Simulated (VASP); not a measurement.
# CeSiPt3 with PBE + U: from relaxation to properties, part 4 of 10

Aim: relax CeSiPt3 with PBE + U, compute its properties on that cell and hold them against experiment. The start is a computed cell from the Materials Project.

VASP 6.6.1, plane waves and PAW; the level of theory is named at each step.

Still holding for the runs below: The k-mesh is coarse for a metal. DFT+U on an f shell has many metastable occupations, and no search among them was made.

So far. Step 4 (Magnetic order: antiferromagnetic, q = (1/2, 1/2, 1/2)): The energy lies +0.2 meV an atom from the first pattern, a difference of sampling, since both runs hold the same state. The moments fall under 0.1 μB, and the mesh shows no gap.

### 5. Magnetic order: antiferromagnetic, q = (1/2, 1/2, 0)

Level of this step: PBE, DFT+U (Ce f 7 eV), spin-polarised from an antiferromagnetic start; plane waves and PAW (Ce, Si, Pt) (VASP).

Next, a pattern with opposite moments, which needs a doubled cell; q is given in the reciprocal vectors of the primitive cell.

INCAR

```
SYSTEM = CeSiPt3
PREC = Accurate
ENCUT = 400
EDIFF = 1E-06
NELM = 150
ISMEAR = 1
SIGMA = 0.2
LREAL = .FALSE.
ALGO = Normal
GGA = PE
NBANDS = 62
ISPIN = 2
MAGMOM = 1 -1 0 0 0 0 0 0 0 0
LDAU = .TRUE.
LDAUTYPE = 2
LDAUL = 3 -1 -1
LDAUU = 7 0 0
LDAUJ = 0 0 0
LDAUPRINT = 1
LASPH = .TRUE.
LMAXMIX = 6
AMIX = 0.2
BMIX = 1E-04
AMIX_MAG = 0.8
BMIX_MAG = 1E-04
LORBIT = 11
LWAVE = .FALSE.
LCHARG = .FALSE.
KPAR = 8
ISIF = 2
```

POSCAR

```
CeSiPt3
1.0
    8.1536688200      0.0000000000      0.0000000000
    4.0768344100      4.0768344100      0.0000000000
    0.0000000000      0.0000000000      5.4925742800
Ce Si Pt
2 2 6
Direct
    0.0000000000      0.5000000000      0.7217771000
    0.5000000000      0.5000000000      0.7217771000
    0.0000000000      0.0000000000      0.0108211200
    0.5000000000      0.0000000000      0.0108211200
    0.2500000000      0.0000000000      0.2377544100
    0.7500000000      0.0000000000      0.2377544100
    0.7500000000      0.5000000000      0.2377544100
    0.2500000000      0.5000000000      0.2377544100
    0.0000000000      0.0000000000      0.5922929500
    0.5000000000      0.0000000000      0.5922929500
```

KPOINTS

```
Automatic mesh
0
Gamma
6 6 4
0 0 0
```

PAW data sets: Ce, Si and Pt (PBE family, release 64).

Command:

```
mpirun -np 8 vasp_std
```

What it wrote:

```text
[... set-up lines as in an earlier step ...]
 entering main loop
       N       E                     dE             d eps       ncg     rms          rms(c)
DAV:   1     0.829471805278E+03    0.82947E+03   -0.32207E+04  7440   0.136E+03
DAV:   2     0.797777481626E+02   -0.74969E+03   -0.65913E+03  8256   0.343E+02
DAV:   3    -0.618915908966E+02   -0.14167E+03   -0.13231E+03  9226   0.135E+02
DAV:   4    -0.720422732935E+02   -0.10151E+02   -0.97792E+01 12228   0.384E+01
DAV:   5    -0.725781986439E+02   -0.53593E+00   -0.53030E+00 13232   0.860E+00    0.297E+01
DAV:   6    -0.659227240516E+02    0.66555E+01   -0.17132E+01  9634   0.169E+01    0.180E+01
DAV:   7    -0.652389369868E+02    0.68379E+00   -0.12880E+01 12498   0.151E+01    0.128E+01
DAV:   8    -0.647152677317E+02    0.52367E+00   -0.51223E+00 12702   0.127E+01    0.907E+00
DAV:   9    -0.645560021530E+02    0.15927E+00   -0.10971E+00 12048   0.426E+00    0.491E+00
DAV:  10    -0.646353755100E+02   -0.79373E-01   -0.28285E-01 11834   0.169E+00    0.398E+00
DAV:  11    -0.648551006419E+02   -0.21973E+00   -0.97398E-01 12824   0.265E+00    0.804E+00
DAV:  12    -0.645908151701E+02    0.26429E+00   -0.23271E+00 12028   0.316E+00    0.296E+00
DAV:  13    -0.645877823327E+02    0.30328E-02   -0.92097E-02 11620   0.156E+00    0.162E+00
DAV:  14    -0.646095454745E+02   -0.21763E-01   -0.61099E-02 11438   0.836E-01    0.212E+00
DAV:  15    -0.646051164822E+02    0.44290E-02   -0.15622E-02 11800   0.702E-01    0.161E+00
DAV:  16    -0.645910053227E+02    0.14111E-01   -0.12350E-01 12210   0.104E+00    0.742E-01
DAV:  17    -0.645900756993E+02    0.92962E-03   -0.27996E-02 13420   0.400E-01    0.708E-01
DAV:  18    -0.645895797659E+02    0.49593E-03   -0.75521E-03 11976   0.309E-01    0.552E-01
DAV:  19    -0.645901871808E+02   -0.60741E-03   -0.82818E-03 11984   0.314E-01    0.568E-01
DAV:  20    -0.645870145324E+02    0.31726E-02   -0.76227E-03 12694   0.210E-01    0.343E-01
DAV:  21    -0.645855424213E+02    0.14721E-02   -0.35111E-03 12066   0.205E-01    0.115E-01
DAV:  22    -0.645856146966E+02   -0.72275E-04   -0.24353E-03 13634   0.147E-01    0.115E-01
DAV:  23    -0.645855527627E+02    0.61934E-04   -0.58723E-04 11520   0.912E-02    0.167E-02
DAV:  24    -0.645855659176E+02   -0.13155E-04   -0.81904E-05 10986   0.222E-02    0.292E-02
DAV:  25    -0.645855701193E+02   -0.42017E-05   -0.94466E-05 10052   0.296E-02    0.191E-02
DAV:  26    -0.645855675104E+02    0.26089E-05   -0.61053E-05  8316   0.202E-02    0.111E-02
DAV:  27    -0.645855678718E+02   -0.36140E-06   -0.10848E-06  6598   0.613E-03
   1 F= -.64585568E+02 E0= -.64597936E+02  d E =0.371059E-01  mag=     0.0000
```

Elapsed: 2.4 min, on 8 MPI ranks of Intel Xeon 6975P-C (Granite Rapids), shared host; peak memory 4.7 GiB.

Parts of OUTCAR (step 5):

```text
   ENCUT  =  400.0 eV  29.40 Ry    5.42 a.u.  13.30  9.40  8.96*2*pi/ulx,y,z

   NELECT =      92.0000    total number of electrons

atom =   1  type =  1  l = 3

 onsite density matrix

spin component  1

  0.0603 -0.0000 -0.0501 -0.0000 -0.0000  0.0000 -0.0000
 -0.0000  0.0123  0.0000  0.0000 -0.0000  0.0000 -0.0000
 -0.0501  0.0000  0.0793 -0.0000 -0.0000  0.0000  0.0000
 -0.0000  0.0000 -0.0000  0.0119  0.0000 -0.0000 -0.0000
 -0.0000 -0.0000 -0.0000  0.0000  0.0793  0.0000  0.0501
  0.0000  0.0000  0.0000 -0.0000  0.0000  0.0171 -0.0000
 -0.0000 -0.0000  0.0000 -0.0000  0.0501 -0.0000  0.0603

spin component  2

  0.0602 -0.0000 -0.0500 -0.0000 -0.0000  0.0000 -0.0000
 -0.0000  0.0123  0.0000  0.0000 -0.0000  0.0000 -0.0000
 -0.0500  0.0000  0.0791 -0.0000 -0.0000  0.0000  0.0000
 -0.0000  0.0000 -0.0000  0.0119  0.0000 -0.0000 -0.0000
 -0.0000 -0.0000 -0.0000  0.0000  0.0791  0.0000  0.0500
  0.0000  0.0000  0.0000 -0.0000  0.0000  0.0171 -0.0000
 -0.0000 -0.0000  0.0000 -0.0000  0.0500 -0.0000  0.0602

 occupancies and eigenvectors

  o =  0.0119  v =  0.0000  0.0000 -0.0000  1.0000 -0.0000  0.0000  0.0000  0.0000  0.0000  0.0000  0.0000  0.0000  0.0000  0.0000      0.0000  0.0000  0.0000  0.0000  0.0000  0.0000  0.0000  0.0000  0.0000  0.0000  0.0000  0.0000  0.0000  0.0000
  o =  0.0119  v =  0.0000  0.0000  0.0000  0.0000  0.0000  0.0000  0.0000  0.0000 -0.0000 -0.0000  1.0000  0.0000  0.0000 -0.0000      0.0000  0.0000  0.0000  0.0000  0.0000  0.0000  0.0000  0.0000  0.0000  0.0000  0.0000  0.0000  0.0000  0.0000
  o =  0.0123  v =  0.0000 -1.0000 -0.0000  0.0000  0.0000  0.0000 -0.0000  0.0000  0.0000  0.0000  0.0000  0.0000  0.0000  0.0000      0.0000  0.0000  0.0000  0.0000  0.0000  0.0000  0.0000  0.0000  0.0000  0.0000  0.0000  0.0000  0.0000  0.0000
  o =  0.0123  v =  0.0000  0.0000  0.0000  0.0000  0.0000  0.0000  0.0000  0.0000 -1.0000  0.0000 -0.0000  0.0000 -0.0000 -0.0000      0.0000  0.0000  0.0000  0.0000  0.0000  0.0000  0.0000  0.0000  0.0000  0.0000  0.0000  0.0000  0.0000  0.0000
  o =  0.0171  v =  0.0000 -0.0000 -0.0000  0.0000  0.0000 -1.0000  0.0000  0.0000  0.0000  0.0000  0.0000  0.0000  0.0000  0.0000      0.0000  0.0000  0.0000  0.0000  0.0000  0.0000  0.0000  0.0000  0.0000  0.0000  0.0000  0.0000  0.0000  0.0000
  o =  0.0171  v =  0.0000  0.0000  0.0000  0.0000  0.0000  0.0000  0.0000  0.0000  0.0000 -0.0000  0.0000  0.0000 -1.0000 -0.0000      0.0000  0.0000  0.0000  0.0000  0.0000  0.0000  0.0000  0.0000  0.0000  0.0000  0.0000  0.0000  0.0000  0.0000
  o =  0.0188  v =  0.0000  0.0000  0.0000  0.0000  0.6379 -0.0000 -0.7701  0.0000  0.0000  0.0000  0.0000  0.0000  0.0000  0.0000      0.0000  0.0000  0.0000  0.0000  0.0000  0.0000  0.0000  0.0000  0.0000  0.0000  0.0000  0.0000  0.0000  0.0000
  o =  0.0188  v = -0.7701  0.0000 -0.6379 -0.0000 -0.0000  0.0000 -0.0000  0.0000  0.0000  0.0000  0.0000  0.0000  0.0000  0.0000      0.0000  0.0000  0.0000  0.0000  0.0000  0.0000  0.0000  0.0000  0.0000  0.0000  0.0000  0.0000  0.0000  0.0000
  o =  0.0188  v =  0.0000  0.0000  0.0000  0.0000  0.0000  0.0000  0.0000 -0.7701  0.0000 -0.6379 -0.0000 -0.0000  0.0000 -0.0000      0.0000  0.0000  0.0000  0.0000  0.0000  0.0000  0.0000  0.0000  0.0000  0.0000  0.0000  0.0000  0.0000  0.0000
  o =  0.0188  v =  0.0000  0.0000  0.0000  0.0000  0.0000  0.0000  0.0000  0.0000  0.0000  0.0000 -0.0000  0.6379  0.0000 -0.7701      0.0000  0.0000  0.0000  0.0000  0.0000  0.0000  0.0000  0.0000  0.0000  0.0000  0.0000  0.0000  0.0000  0.0000
  o =  0.1205  v =  0.0000  0.0000  0.0000  0.0000  0.0000  0.0000  0.0000  0.0000  0.0000 -0.0000  0.0000  0.7701 -0.0000  0.6379      0.0000  0.0000  0.0000  0.0000  0.0000  0.0000  0.0000  0.0000  0.0000  0.0000  0.0000  0.0000  0.0000  0.0000
[...]
o =  0.0188  v = -0.7701  0.0000 -0.6379  0.0000 -0.0000  0.0000 -0.0000  0.0000  0.0000  0.0000  0.0000  0.0000  0.0000  0.0000      0.0000  0.0000  0.0000  0.0000  0.0000  0.0000  0.0000  0.0000  0.0000  0.0000  0.0000  0.0000  0.0000  0.0000
  o =  0.1205  v =  0.0000  0.0000 -0.0000 -0.0000  0.7701  0.0000  0.6379  0.0000  0.0000  0.0000  0.0000  0.0000  0.0000  0.0000      0.0000  0.0000  0.0000  0.0000  0.0000  0.0000  0.0000  0.0000  0.0000  0.0000  0.0000  0.0000  0.0000  0.0000
  o =  0.1205  v =  0.6379  0.0000 -0.7701  0.0000 -0.0000  0.0000 -0.0000  0.0000  0.0000  0.0000  0.0000  0.0000  0.0000  0.0000      0.0000  0.0000  0.0000  0.0000  0.0000  0.0000  0.0000  0.0000  0.0000  0.0000  0.0000  0.0000  0.0000  0.0000
  o =  0.1208  v =  0.0000  0.0000  0.0000  0.0000  0.0000  0.0000  0.0000  0.0000  0.0000 -0.0000  0.0000  0.7701  0.0000  0.6379      0.0000  0.0000  0.0000  0.0000  0.0000  0.0000  0.0000  0.0000  0.0000  0.0000  0.0000  0.0000  0.0000  0.0000
  o =  0.1208  v =  0.0000  0.0000  0.0000  0.0000  0.0000  0.0000  0.0000  0.6379  0.0000 -0.7701  0.0000 -0.0000  0.0000 -0.0000      0.0000  0.0000  0.0000  0.0000  0.0000  0.0000  0.0000  0.0000  0.0000  0.0000  0.0000  0.0000  0.0000  0.0000

 E-fermi :   9.9560

 spin component 1
 k-point     1 :       0.0000    0.0000    0.0000
  band No.  band energies     occupation
    ...
     44       9.5311      1.00524
     45       9.5311      1.00524
     46       9.5340      1.00552
     47       9.8778      0.80442
     48       9.8778      0.80441
     49      10.3124     -0.01513
     50      10.3124     -0.01513
     51      10.3635     -0.00707
     52      10.3635     -0.00707
     53      10.5917     -0.00003
    ...

 k-point     2 :       0.1667    0.0000    0.0000
  band No.  band energies     occupation
    ...
     43       8.4661      1.00000
     44       8.8899      1.00000
     45       9.6422      1.02450
     46       9.6636      1.02931
     47       9.6969      1.03476
     48      10.1261     -0.00191
     49      10.2790     -0.02236
     50      10.3015     -0.01735
     51      10.3920     -0.00428
     52      10.3935     -0.00417
    ...

  Total        0.6175918      0.6175918      2.5799546      0.0000000     -0.0000000      0.0000000
  in kB        5.4195103      5.4195103     22.6396944      0.0000000     -0.0000000      0.0000000
  external PRESSURE =      11.1595717 kB  Pullay stress =       0.0000000 kB

 POSITION                                       TOTAL-FORCE (eV/Angst)
 -----------------------------------------------------------------------------------
      2.03842      2.03842      3.96441        -0.000000     -0.000000      0.207618
      6.11525      2.03842      3.96441        -0.000000     -0.000000      0.207618
      0.00000      0.00000      0.05944        -0.000000     -0.000000     -0.295244
      4.07683      0.00000      0.05944        -0.000000     -0.000000     -0.295244
      2.03842      0.00000      1.30588        -0.000000     -0.000000      0.158727
      6.11525      0.00000      1.30588        -0.000000     -0.000000      0.158727
      8.15367      2.03842      1.30588         0.000000     -0.000000      0.158727
      4.07683      2.03842      1.30588        -0.000000     -0.000000      0.158727
      0.00000      0.00000      3.25321        -0.000000      0.000000     -0.229828
      4.07683      0.00000      3.25321         0.000000      0.000000     -0.229828
 -----------------------------------------------------------------------------------
    total drift:                                0.000000      0.000000     -0.000302

  FREE ENERGIE OF THE ION-ELECTRON SYSTEM (eV)
  ---------------------------------------------------
  free  energy   TOTEN  =       -64.5855678718 eV

  energy  without entropy=      -64.6226737372  energy(sigma->0) =      -64.59793649

 magnetization (x)
# of ion       s       p       d       f       tot
--------------------------------------------------
    1       -0.000  -0.000   0.000   0.001   0.001
    2        0.000   0.000  -0.000  -0.001  -0.001
    3        0.000   0.000   0.000   0.000   0.000
    4        0.000   0.000   0.000   0.000   0.000
    5        0.000   0.000   0.000   0.000   0.000
    6        0.000   0.000   0.000   0.000   0.000
    7        0.000   0.000   0.000   0.000   0.000
    8        0.000   0.000   0.000   0.000   0.000
    9        0.000   0.000   0.000   0.000   0.000
   10        0.000   0.000   0.000   0.000   0.000
--------------------------------------------------
tot          0.000   0.000   0.000   0.000   0.000

[... 2 parts as in an earlier step ...]

[... 14 further parts left out ...]
```

Numbers from this step:

| Property | Result |
| --- | --- |
| SCF cycles | 27 |
| free energy (TOTEN) | -64.5856 eV |
| energy at zero smearing | -64.5979 eV |
| Fermi energy | 9.956 eV |
| pressure | 1.116 GPa |

Force by atom:

```tsv
atom	x (eV/Å)	y (eV/Å)	z (eV/Å)	size
Ce1	0.000	0.000	0.208	0.208
Ce2	0.000	0.000	0.208	0.208
Si3	0.000	0.000	-0.295	0.295
Si4	0.000	0.000	-0.295	0.295
Pt5	0.000	0.000	0.159	0.159
Pt6	0.000	0.000	0.159	0.159
Pt7	0.000	0.000	0.159	0.159
Pt8	0.000	0.000	0.159	0.159
Pt9	0.000	0.000	-0.230	0.230
Pt10	0.000	0.000	-0.230	0.230
```

The energy lies -1.8 meV an atom from the first pattern, a difference of sampling, since both runs hold the same state. The moments fall under 0.1 μB, and the mesh shows no gap.

### 6. The orders side by side

This step: collinear orders at PBE, DFT+U (Ce f 7 eV); plane waves and PAW (VASP 6.6.1).

This step runs nothing: it gathers the runs above.

Patterns, by row:

```tsv
start	atoms	energy less that of the first (meV/atom)	largest site moment (μB)	end state
ferromagnetic	5	0	0	non-magnetic
antiferromagnetic, q = (0, 0, 1/2)	10	0	0	non-magnetic
antiferromagnetic, q = (1/2, 1/2, 1/2)	10	0.2	0	non-magnetic
antiferromagnetic, q = (1/2, 1/2, 0)	10	-1.8	0	non-magnetic
```

All patterns lost their moments. Runs that ended non-magnetic differ by up to 2.0 meV an atom among themselves, which is the error from the unlike meshes of the cells. The session goes on with moments started at or near zero.

(Continued in part 5 of 10.)

[Lines on the potential files, build, host, timing and source positions are cut from VASP's logs without a mark.]

[Logs are printed without paths, hosts, clocks, repeated set-up lines and the standing remarks that a program may print on its own settings, such as how far it seeks lower states.]

[Hosts, paths, dates, database ids (printed as entryN), source tags and the programs' standing remarks are cut or masked in the printed files.]

[A measured line is paired with the nearest computed mode of its activity, which favours agreement.]

[In band tables of VASP the shares of atoms and orbitals are scaled to a sum of 1 inside the atoms' spheres.]
